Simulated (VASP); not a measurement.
**Which magnetic order does Mn2P take?**

Aim: compare collinear orders of Mn2P. The start is a cell from a database of measured crystal structures.

Main program and level: VASP 6.6.1; LDA, spin-polarised, from parallel moments; plane waves and PAW (Mn, P), in the first sound run; inputs show where later runs differ.

**1. The starting structure**

It takes space group P-62m (No. 189, hexagonal). The conventional cell has a = 6.074 Å, b = 6.074 Å, c = 3.454 Å, α = 90.00°, β = 90.00°, γ = 120.00°. Mn has 4 P at 2.30 to 2.32 Å and 4 Mn at 2.68 to 2.69 Å nearest. Nearest to Mn lie 5 P at 2.46 to 2.53 Å and 2 Mn at 2.69 Å. Nearest to P lie 9 Mn at 2.30 to 2.53 Å. Nearest to P lie 9 Mn at 2.32 to 2.46 Å. Farther neighbours are not listed.

Structure file:

```cif
data_structure
_symmetry_space_group_name_H-M 'P 1'
_symmetry_Int_Tables_number 1
_cell_length_a 6.0740
_cell_length_b 6.0740
_cell_length_c 3.4540
_cell_angle_alpha 90.000
_cell_angle_beta 90.000
_cell_angle_gamma 120.000
_cell_volume 110.36
loop_
_atom_site_label
_atom_site_type_symbol
_atom_site_fract_x
_atom_site_fract_y
_atom_site_fract_z
_atom_site_occupancy
Mn1 Mn 0.00000 0.25460 0.00000 1
Mn2 Mn 0.74540 0.74540 0.00000 1
Mn3 Mn 0.25460 0.00000 0.00000 1
Mn4 Mn 0.00000 0.59430 0.50000 1
Mn5 Mn 0.40570 0.40570 0.50000 1
Mn6 Mn 0.59430 0.00000 0.50000 1
P7 P 0.66667 0.33333 0.00000 1
P8 P 0.33333 0.66667 0.00000 1
P9 P 0.00000 0.00000 0.50000 1
```

**2. Magnetic order, start order fm, signs ++++++**

Each run starts from other signs of the moments at the same geometry and cutoff; gentle mixing helps it keep them. Any wave vector in a name is a fraction of the reciprocal vectors of the first cell as typed.

INCAR reads:

```
SYSTEM = Mn2P
PREC = Normal
ENCUT = 350
EDIFF = 1E-06
NELM = 150
ISMEAR = 0
SIGMA = 0.05
LREAL = .FALSE.
ALGO = Normal
GGA = CA
NBANDS = 42
ISPIN = 2
MAGMOM = 4 4 4 4 4 4 0 0 0
LMAXMIX = 4
LORBIT = 11
LWAVE = .FALSE.
LCHARG = .TRUE.
KPAR = 2
AMIX = 0.2
BMIX = 1E-04
AMIX_MAG = 0.8
BMIX_MAG = 1E-04
```

POSCAR reads:

```
Mn2P
1.0
    6.0740000000      0.0000000000      0.0000000000
   -3.0370000000      5.2602383026      0.0000000000
    0.0000000000      0.0000000000      3.4540000000
Mn P
6 3
Direct
    0.0000000000      0.2546000000      0.0000000000
    0.7454000000      0.7454000000      0.0000000000
    0.2546000000      0.0000000000      0.0000000000
    0.0000000000      0.5943000000      0.5000000000
    0.4057000000      0.4057000000      0.5000000000
    0.5943000000      0.0000000000      0.5000000000
    0.6666666667      0.3333333333      0.0000000000
    0.3333333333      0.6666666667      0.0000000000
    0.0000000000      0.0000000000      0.5000000000
```

KPOINTS reads:

```
Automatic mesh
0
Gamma
3 3 5
0 0 0
```

PAW data sets: Mn and P (LDA family, release 64).

Started as:

```
$ mpirun -np 2 vasp_std
```

The program printed:

```text
[banner, memory and clock lines left out]
running    2 mpi-ranks, on    1 nodes
 distrk:  each k-point on    1 cores,    2 groups
 distr:  one band on    1 cores,    1 groups

 POSCAR found type information on POSCAR MnP
 POSCAR found :  2 types and       9 ions
 LDA part: xc-table for (Slater(with rela. corr.)+CA(PZ))
 , standard interpolation
 POSCAR, INCAR and KPOINTS ok, starting setup
 FFT: planning ... GRIDC
 FFT: planning ... GRID_SOFT
 FFT: planning ... GRID
 WAVECAR not read
 entering main loop
       N       E                     dE             d eps       ncg     rms          rms(c)
DAV:   1     0.457275537940E+03    0.45728E+03   -0.16937E+04  1512   0.122E+03
DAV:   2    -0.315342498211E+02   -0.48881E+03   -0.46752E+03  1512   0.382E+02
DAV:   3    -0.836706989631E+02   -0.52136E+02   -0.46749E+02  2308   0.151E+02
DAV:   4    -0.881454929754E+02   -0.44748E+01   -0.41688E+01  2438   0.519E+01
DAV:   5    -0.883524777154E+02   -0.20698E+00   -0.20340E+00  2464   0.105E+01    0.353E+01
DAV:   6    -0.832435196649E+02    0.51090E+01   -0.39281E+01  2526   0.713E+01    0.214E+01
DAV:   7    -0.874091696576E+02   -0.41656E+01   -0.19836E+01  2668   0.809E+01    0.321E+01
DAV:   8    -0.823210879085E+02    0.50881E+01   -0.88207E+00  2684   0.548E+01    0.927E+00
DAV:   9    -0.822818507131E+02    0.39237E-01   -0.96394E-01  2334   0.875E+00    0.624E+00
DAV:  10    -0.822587830036E+02    0.23068E-01   -0.33049E-01  2620   0.753E+00    0.257E+00
DAV:  11    -0.822771907229E+02   -0.18408E-01   -0.55132E-02  2444   0.249E+00    0.208E+00
DAV:  12    -0.822988066402E+02   -0.21616E-01   -0.19699E-02  2600   0.171E+00    0.179E+00
DAV:  13    -0.823186112665E+02   -0.19805E-01   -0.30987E-02  2818   0.211E+00    0.112E+00
DAV:  14    -0.823244152434E+02   -0.58040E-02   -0.34749E-02  2730   0.282E+00    0.494E-01
DAV:  15    -0.823251122770E+02   -0.69703E-03   -0.44072E-03  2138   0.668E-01    0.336E-01
DAV:  16    -0.823254355133E+02   -0.32324E-03   -0.65849E-04  2454   0.285E-01    0.175E-01
DAV:  17    -0.823255164400E+02   -0.80927E-04   -0.16206E-04  2220   0.141E-01    0.951E-02
DAV:  18    -0.823255627888E+02   -0.46349E-04   -0.18056E-04  2748   0.192E-01    0.328E-02
DAV:  19    -0.823255621451E+02    0.64371E-06   -0.17198E-05  2338   0.439E-02    0.161E-02
DAV:  20    -0.823255623355E+02   -0.19044E-06   -0.17538E-06  1134   0.282E-02
   1 F= -.82325562E+02 E0= -.82320662E+02  d E =-.980109E-02  mag=     8.6086
```

It took 29 s on 2 MPI ranks of AMD EPYC 7R43, shared host; peak memory 0.24 GiB.

The logs omit lines about the potential files and the build; timing stands in the text.

OUTCAR, selected parts (step 2):

```text
ion  position               nearest neighbor table
   1  0.000  0.255  0.000-   7 2.30   8 2.30   9 2.32   9 2.32   3 2.68   2 2.68   4 2.69   4 2.69
                             5 2.76   5 2.76   6 2.76   6 2.76
   2  0.745  0.745  0.000-   8 2.30   7 2.30   9 2.32   9 2.32   3 2.68   1 2.68   5 2.69   5 2.69
                             4 2.76   4 2.76   6 2.76   6 2.76
   3  0.255  0.000  0.000-   8 2.30   7 2.30   9 2.32   9 2.32   1 2.68   2 2.68   6 2.69   6 2.69
                             5 2.76   4 2.76   5 2.76   4 2.76
   4  0.000  0.594  0.500-   9 2.46   8 2.53   8 2.53   7 2.53   7 2.53   1 2.69   1 2.69   2 2.76
                             2 2.76   3 2.76   3 2.76
   5  0.406  0.406  0.500-   9 2.46   7 2.53   7 2.53   8 2.53   8 2.53   2 2.69   2 2.69   1 2.76
                             1 2.76   3 2.76   3 2.76
   6  0.594  0.000  0.500-   9 2.46   7 2.53   7 2.53   8 2.53   8 2.53   3 2.69   3 2.69   2 2.76
                             1 2.76   2 2.76   1 2.76
   7  0.667  0.333  0.000-   1 2.30   3 2.30   2 2.30   6 2.53   6 2.53   4 2.53   4 2.53   5 2.53
                             5 2.53
   8  0.333  0.667  0.000-   3 2.30   1 2.30   2 2.30   4 2.53   4 2.53   6 2.53   6 2.53   5 2.53
                             5 2.53
   9  0.000  0.000  0.500-   3 2.32   3 2.32   1 2.32   1 2.32   2 2.32   2 2.32   6 2.46   4 2.46
                             5 2.46

  LATTYP: Found a hexagonal cell.
 ALAT       =     6.0740000000
 C/A-ratio  =     0.5686532763

 Subroutine GETGRP returns: Found 12 space group operations
 (whereof 12 operations were pure point group operations)

The static configuration has the point symmetry D_3h.

 Found      9 irreducible k-points:

   k-points           NKPTS =      9   k-points in BZ     NKDIM =      9   number of bands    NBANDS=     42

   dimension x,y,z NGX =    28 NGY =   28 NGZ =   16
   dimension x,y,z NGXF=    56 NGYF=   56 NGZF=   32

   ENCUT  =  350.0 eV  25.72 Ry    5.07 a.u.   9.27  9.27  5.27*2*pi/ulx,y,z

   NELECT =      57.0000    total number of electrons

 k-points in reciprocal lattice and weights: Automatic mesh
   0.00000000  0.00000000  0.00000000       0.022
   0.33333333  0.00000000  0.00000000       0.133
   0.33333333  0.33333333  0.00000000       0.044
   0.00000000  0.00000000  0.20000000       0.044
   0.33333333  0.00000000  0.20000000       0.267
   0.33333333  0.33333333  0.20000000       0.089
   0.00000000  0.00000000  0.40000000       0.044
   0.33333333  0.00000000  0.40000000       0.267
   0.33333333  0.33333333  0.40000000       0.089

 average (electrostatic) potential at core
       1 -42.0770       2 -42.0770       3 -42.0770       4 -42.2474       5 -42.2474
       6 -42.2474       7 -82.1261       8 -82.1261       9 -82.2113

 E-fermi :   7.9561

 spin component 1
 k-point     1 :       0.0000    0.0000    0.0000
  band No.  band energies     occupation
    ...
     28       6.8379      1.00000
     29       7.2820      1.00000
     30       7.2820      1.00000
     31       7.3517      1.00000
     32       7.4616      1.00000
     33       8.1457      0.00000
     34       8.1457      0.00000
     35       8.1658      0.00000
     36       8.1658      0.00000
     37       8.2740      0.00000
    ...

 k-point     2 :       0.3333    0.0000    0.0000
  band No.  band energies     occupation
    ...
     29       7.0379      1.00000
     30       7.1799      1.00000
     31       7.4470      1.00000
     32       7.7515      1.00000
     33       7.8208      0.99993
     34       8.0537      0.00289
     35       8.0656      0.00097
     36       8.2540      0.00000
     37       9.0781      0.00000
     38       9.1133      0.00000
    ...

 k-point     3 :       0.3333    0.3333    0.0000
  band No.  band energies     occupation
    ...
     29       7.2066      1.00000
     30       7.2066      1.00000
     31       7.6006      1.00000
     32       7.6006      1.00000
     33       7.7167      1.00000
     34       8.0654      0.00099
     35       8.1197      0.00000
     36       8.1197      0.00000
     37       9.8134      0.00000
     38      10.0730      0.00000
    ...

 k-point     4 :       0.0000    0.0000    0.2000
  band No.  band energies     occupation
    ...
     28       6.8809      1.00000
     29       7.2939      1.00000
     30       7.2939      1.00000
     31       7.2955      1.00000
     32       7.9489      0.57975
     33       8.0582      0.00193
     34       8.0582      0.00193
     35       8.0820      0.00018
     36       8.2190      0.00000
     37       8.2190      0.00000
    ...

 k-point     5 :       0.3333    0.0000    0.2000
  band No.  band energies     occupation
    ...
     29       7.1126      1.00000
     30       7.2790      1.00000
     31       7.4617      1.00000
     32       7.6691      1.00000
     33       7.9082      0.91208
     34       8.0412      0.00800
     35       8.2541      0.00000
     36       8.3755      0.00000
     37       8.8919      0.00000
     38       9.2516      0.00000
    ...

 k-point     6 :       0.3333    0.3333    0.2000
  band No.  band energies     occupation
    ...
     29       7.1801      1.00000
     30       7.1801      1.00000
     31       7.4446      1.00000
     32       7.4446      1.00000
     33       7.8026      0.99999
     34       8.0775      0.00030
     35       8.4061      0.00000
     36       8.4061      0.00000
     37       9.3237      0.00000
     38       9.3237      0.00000
    ...

  Total      -16.7433705    -16.7433705    -16.9304168      0.0000000     -0.0000000      0.0000000
  in kB     -243.0809526   -243.0809526   -245.7964984      0.0000000     -0.0000000      0.0000000
  external PRESSURE =    -243.9861345 kB  Pullay stress =       0.0000000 kB

  energy-cutoff  :      350.00
  volume of cell :      110.36
      direct lattice vectors                 reciprocal lattice vectors
     6.074000000  0.000000000  0.000000000     0.164636154  0.095052728  0.000000000
    -3.037000000  5.260238303  0.000000000     0.000000000  0.190105456  0.000000000
     0.000000000  0.000000000  3.454000000     0.000000000  0.000000000  0.289519398

 POSITION                                       TOTAL-FORCE (eV/Angst)
 -----------------------------------------------------------------------------------
     -0.77322      1.33926      0.00000         0.230665     -0.399524      0.000000
      2.26378      3.92098      0.00000         0.230665      0.399524     -0.000000
      1.54644      0.00000      0.00000        -0.461330      0.000000      0.000000
     -1.80489      3.12616      1.72700        -0.084165      0.145778      0.000000
      1.23211      2.13408      1.72700        -0.084165     -0.145778      0.000000
      3.60978      0.00000      1.72700         0.168330      0.000000     -0.000000
      3.03700      1.75341      0.00000         0.000000      0.000000      0.000000
     -0.00000      3.50683      0.00000         0.000000     -0.000000      0.000000
      0.00000      0.00000      1.72700         0.000000     -0.000000      0.000000
 -----------------------------------------------------------------------------------
    total drift:                                0.000089      0.000155     -0.000036

  FREE ENERGIE OF THE ION-ELECTRON SYSTEM (eV)
  ---------------------------------------------------
  free  energy   TOTEN  =       -82.3255623355 eV

  energy  without entropy=      -82.3157612503  energy(sigma->0) =      -82.32066179

 total charge
# of ion       s       p       d       tot
------------------------------------------
    1        0.327   0.434   5.260   6.021
    2        0.327   0.434   5.260   6.021
    3        0.327   0.434   5.260   6.021
    4        0.281   0.340   5.088   5.708
    5        0.281   0.340   5.088   5.708
    6        0.281   0.340   5.088   5.708
    7        0.998   1.469   0.000   2.467
    8        0.998   1.469   0.000   2.467
    9        0.991   1.499   0.000   2.490
--------------------------------------------------
tot          4.809   6.760  31.043  42.612

 magnetization (x)
# of ion       s       p       d       tot
------------------------------------------
    1       -0.007  -0.011   0.244   0.227
    2       -0.007  -0.011   0.244   0.227
    3       -0.007  -0.011   0.244   0.227
    4        0.019   0.017   2.560   2.596
    5        0.019   0.017   2.560   2.596
    6        0.019   0.017   2.560   2.596
    7        0.000  -0.045   0.000  -0.045
    8        0.000  -0.045   0.000  -0.045
    9       -0.000  -0.028   0.000  -0.028
--------------------------------------------------
tot          0.035  -0.099   8.413   8.349

[... 6 further parts left out ...]
```

The magnetic state follows from one typed start and may not be the lowest. The k-mesh is coarse for a metal. The data set Mn keeps the semicore shell frozen, which is cheaper and a little less accurate.

This step gave:

```yaml
electronic_cycles: 20
electrons: 57
free_energy_toten: -82.3256 eV
energy_at_zero_smearing: -82.3207 eV
fermi_energy: 7.956 eV
moment_of_the_cell_from_the_last_line_of_the_log: 8.609 μB
labelled_metallic_from_the_levels_on_this_mesh: yes
```

Spin moment in the PAW sphere by atom:

| atom | spin moment in the PAW sphere (μB) |
| --- | --- |
| Mn1 | 0.23 |
| Mn2 | 0.23 |
| Mn3 | 0.23 |
| Mn4 | 2.60 |
| Mn5 | 2.60 |
| Mn6 | 2.60 |
| P7 | -0.04 |
| P8 | -0.04 |
| P9 | -0.03 |

Force by atom:

```csv
atom,x (eV/Å),y (eV/Å),z (eV/Å),size
Mn1,0.231,-0.400,0.000,0.461
Mn2,0.231,0.400,0.000,0.461
Mn3,-0.461,0.000,0.000,0.461
Mn4,-0.084,0.146,0.000,0.168
Mn5,-0.084,-0.146,0.000,0.168
Mn6,0.168,0.000,0.000,0.168
P7,0.000,0.000,0.000,0.000
P8,0.000,0.000,0.000,0.000
P9,0.000,0.000,0.000,0.000
```

Spin density in the ab plane at fractional z = 0.000, with atoms of Mn and P within 0.2 Å of it.

Ten even steps from '0' (-0.02 e/Å³) to '9' (0.31 e/Å³), each cell a mean:
```
00279400000000000
01476200000012100
00122100000266110
00000000001698620
00000000013799610
00000000011176200
00000000000131000
00000000000110000
00000000000000000
01210000000000000
05410000000000000
69510000000000124
98300000000000269
32000111000000277
00003542000000142
00028951000000010
00039600000000000
```
Columns run along a (6.1 Å), rows up along b (6.1 Å). Atoms in or near the plane, at fractional coordinates: Mn at (0.00, 0.25), Mn at (0.75, 0.75), Mn at (0.25, 0.00), P at (0.67, 0.33), P at (0.33, 0.67).

Valence density in the ab plane at fractional z = 0.000, with atoms of Mn and P within 0.2 Å of it. It is the smooth field of the valence electrons, not physical close to the nuclei.

Ten even steps from '_' (-0.1 e/Å³) to '@' (5.6 e/Å³), each cell a mean:
```
____::**%%==..____________________
____..----..______________....____
____..............____..::==--..__
________..............::##%%==..__
________....__........++@@##::____
______....____........==++::..____
______....__....____........______
______........________......______
____......____________........____
__....______________..........____
::::..____________....____....__..
##**::____________..____........==
@@++..__________..............--%%
++::____________........____..--**
..______..::......__________....::
______::++**::..__________________
____..++@@##::____________________
```
Columns run along a (6.1 Å), rows up along b (6.1 Å). Atoms in or near the plane, at fractional coordinates: Mn at (0.00, 0.25), Mn at (0.75, 0.75), Mn at (0.25, 0.00), P at (0.67, 0.33), P at (0.33, 0.67).

The largest moment at the end is 2.60 μB, and the moments of the cell sum to 8.61 μB.

(Part 1 of 3 ends here.)

[Lines on the potential files, build, host, timing and source positions are cut from VASP's logs without a mark.]

[Logs are printed without paths, hosts, clocks, repeated set-up lines and the standing remarks that a program may print on its own settings, such as how far it seeks lower states.]

[Hosts, paths, dates, database ids (printed as entryN), source tags and the programs' standing remarks are cut or masked in the printed files.]

[In band tables of VASP the shares of atoms and orbitals are scaled to a sum of 1 inside the atoms' spheres.]

[Runs that stopped without an error message from VASP are left out.]
